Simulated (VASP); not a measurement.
Given:

```xyz
9
Lattice="4.2392 0.0000 0.0000 -2.1196 3.6713 0.0000 0.0000 0.0000 25.5233" Properties=species:S:1:pos:R:3 pbc="T T T"
F      2.1196     1.2238     8.4350
F      0.0000     2.4475    11.8963
F      0.0000     0.0000    10.1656
F      0.0000     0.0000    15.3576
F      2.1196     1.2238    13.6270
F      0.0000     2.4475    17.0883
Pb     0.0000     2.4475     9.3003
Pb     0.0000     0.0000    12.7616
Pb     2.1196     1.2238    16.2230
```

Method: PBE GGA, VASP's PBE PAW potentials (set 64) (plane waves; VASP 6.6.1). Numerical set-up: PREC = Normal, EDIFF = 1E-5, 450 eV cut-off, 6×6×1 Γ-centred mesh, Gaussian smearing of 0.050 eV, potentials F Pb_d.

**Question.** The ions are relaxed. Which structure does the run end with?

**Answer.** 
```xyz
9
Lattice="4.2392 0.0000 0.0000 -2.1196 3.6713 0.0000 0.0000 0.0000 25.5233" Properties=species:S:1:pos:R:3 pbc="T T T"
F      2.1196     1.2238     8.6235
F      0.0000     2.4475    11.8505
F      4.2392     0.0000    10.2367
F      4.2392     0.0000    15.2866
F      2.1196     1.2238    13.6727
F      0.0000     2.4475    16.8998
Pb     0.0000     2.4475     9.3316
Pb     4.2392     0.0000    12.7616
Pb     2.1196     1.2238    16.1917
```

**Question.** How much energy does the relaxation gain?

**Answer.** The energy (σ→0) changes by -7.2 meV/atom, in 14 ionic steps.

The cell is a thin slab with vacuum, built from PbF2 (fluorite, the β form): (111) face.
